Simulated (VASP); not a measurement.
Here is a VASP 6.6.1 calculation.

Contents of INCAR:

```
SYSTEM = SiBr2
PREC = Accurate
ENCUT = 520
EDIFF = 1E-6
ISMEAR = 0
SIGMA = 0.01
LREAL = .False.
LASPH = .True.
NELM = 60
ALGO = Normal
ISIF = 2
LWAVE = .False.
LCHARG = .False.
GGA = PE
IBRION = 2
NSW = 40
EDIFFG = -0.01
```

The input KPOINTS:

```
regular mesh
0
Gamma
  1 1 1
  0 0 0
```

The input POSCAR:

```
SiBr2
1.0
   11.0000000000      0.0000000000      0.0000000000
    0.0000000000     13.0000000000      0.0000000000
    0.0000000000      0.0000000000     11.0000000000
Br Si
2 1
Direct
    0.5804710000      0.6225410000      0.5505260000
    0.4719770000      0.3810350000      0.4623120000
    0.4218070000      0.5477830000      0.4565540000
```

Potentials or basis: VASP PAW PBE potentials, release 64 (Br, Si).

Run with:

```sh
$ cat potpaw_PBE.64/Br/POTCAR potpaw_PBE.64/Si/POTCAR > POTCAR
$ mpirun -np 1 vasp_gam > vasp.out
```

Estimate the energy gained by relaxing.

2.7 meV/atom.

Predict the gap between the frontier levels.

2.70 eV.

The path:
| step | energy change (eV) | largest force (eV/Å) | pressure (GPa) |
| --- | --- | --- | --- |
| 1 | 0.0000 | 0.3785 | 0.05 |
| 2 | -0.0071 | 0.0893 | 0.00 |
| 3 | -0.0072 | 0.0438 | 0.00 |
| 4 | -0.0075 | 0.0362 | 0.00 |
| 5 | -0.0079 | 0.0172 | 0.00 |
| 6 | -0.0077 | 0.0365 | 0.00 |
| 7 | -0.0080 | 0.0136 | 0.00 |
| 8 | -0.0080 | 0.0137 | 0.00 |
| 9 | -0.0080 | 0.0016 | 0.00 |

Time and hardware: the PBE relaxation behind this (3 atoms in its input) took 8.1 min (wall time) on one MPI rank of Intel Xeon Platinum 8488C (Sapphire Rapids). The host was shared with other jobs, which can slow a run.
